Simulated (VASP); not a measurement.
Consider the following.

```
SnTe
1.0
    0.00000     3.11732     3.11732
    3.11732     0.00000     3.11732
    3.11732     3.11732     0.00000
Sn Te
1 1
Direct
  0.00000   0.00000   0.00000
  0.50000   0.50000   0.50000
```

Method: LDA (Ceperley-Alder, Perdew-Zunger), VASP's LDA PAW potentials (set 64) (plane waves; VASP). Numerical set-up: 480 eV cut-off, 8×8×8 Γ-centred mesh, Gaussian smearing of 0.050 eV, potentials Sn_d Te.

Unless said otherwise, spin-orbit coupling is left out, though it shifts the bands of the heavy elements here.

Each row applies one change to this cell, which was relaxed at other settings and keeps the small stress of the first row; at a fixed cut-off the stress holds a Pulay part, so it need not integrate to ΔE exactly. Stress is in GPa, positive when the cell is compressed; gaps are those on the k-mesh, and 0.00 means metallic.

```json
[
 {"change": "none", "ΔE (meV/atom)": "0.0", "σxx": "0.10", "σyy": "0.10", "σzz": "0.10", "largest shear component, with its sign (GPa)": "0.00", "largest force (eV/Å)": "0.000", "gap (eV)": "0.21"},
 {"change": "shear strain γ_xy = +0.5 %", "ΔE (meV/atom)": "0.0", "σxx": "0.10", "σyy": "0.10", "σzz": "0.10", "largest shear component, with its sign (GPa)": "-0.08", "largest force (eV/Å)": "0.000", "gap (eV)": "0.18"},
 {"change": "shear strain γ_xy = -0.5 %", "ΔE (meV/atom)": "0.0", "σxx": "0.10", "σyy": "0.10", "σzz": "0.10", "largest shear component, with its sign (GPa)": "0.08", "largest force (eV/Å)": "0.000", "gap (eV)": "0.18"},
 {"change": "shear strain γ_xy = +1.0 %", "ΔE (meV/atom)": "0.2", "σxx": "0.10", "σyy": "0.10", "σzz": "0.10", "largest shear component, with its sign (GPa)": "-0.16", "largest force (eV/Å)": "0.000", "gap (eV)": "0.16"},
 {"change": "shear strain γ_xy = -1.0 %", "ΔE (meV/atom)": "0.2", "σxx": "0.10", "σyy": "0.10", "σzz": "0.10", "largest shear component, with its sign (GPa)": "0.16", "largest force (eV/Å)": "0.000", "gap (eV)": "0.16"},
 {"change": "shear strain γ_xy = +1.5 %", "ΔE (meV/atom)": "0.3", "σxx": "0.10", "σyy": "0.10", "σzz": "0.11", "largest shear component, with its sign (GPa)": "-0.24", "largest force (eV/Å)": "0.000", "gap (eV)": "0.13"},
 {"change": "shear strain γ_xy = -1.5 %", "ΔE (meV/atom)": "0.3", "σxx": "0.10", "σyy": "0.10", "σzz": "0.10", "largest shear component, with its sign (GPa)": "0.24", "largest force (eV/Å)": "0.000", "gap (eV)": "0.13"},
 {"change": "shear strain γ_xy = +2.0 %", "ΔE (meV/atom)": "0.6", "σxx": "0.10", "σyy": "0.10", "σzz": "0.11", "largest shear component, with its sign (GPa)": "-0.32", "largest force (eV/Å)": "0.000", "gap (eV)": "0.11"},
 {"change": "shear strain γ_xy = -2.0 %", "ΔE (meV/atom)": "0.6", "σxx": "0.10", "σyy": "0.10", "σzz": "0.11", "largest shear component, with its sign (GPa)": "0.32", "largest force (eV/Å)": "0.000", "gap (eV)": "0.11"},
 {"change": "shear strain γ_xy = +2.5 %", "ΔE (meV/atom)": "1.0", "σxx": "0.11", "σyy": "0.11", "σzz": "0.11", "largest shear component, with its sign (GPa)": "-0.40", "largest force (eV/Å)": "0.000", "gap (eV)": "0.09"},
 {"change": "shear strain γ_xy = -2.5 %", "ΔE (meV/atom)": "1.0", "σxx": "0.11", "σyy": "0.11", "σzz": "0.11", "largest shear component, with its sign (GPa)": "0.40", "largest force (eV/Å)": "0.000", "gap (eV)": "0.09"},
 {"change": "shear strain γ_xy = +3.0 %", "ΔE (meV/atom)": "1.4", "σxx": "0.11", "σyy": "0.11", "σzz": "0.11", "largest shear component, with its sign (GPa)": "-0.48", "largest force (eV/Å)": "0.000", "gap (eV)": "0.06"},
 {"change": "shear strain γ_xy = -3.0 %", "ΔE (meV/atom)": "1.4", "σxx": "0.11", "σyy": "0.11", "σzz": "0.11", "largest shear component, with its sign (GPa)": "0.48", "largest force (eV/Å)": "0.000", "gap (eV)": "0.06"}
]
```

Failed runs are left out, and for metals the shear rows, which the mesh's noise covers.

The compound is SnTe in the rock salt structure, which distorts at low temperature.
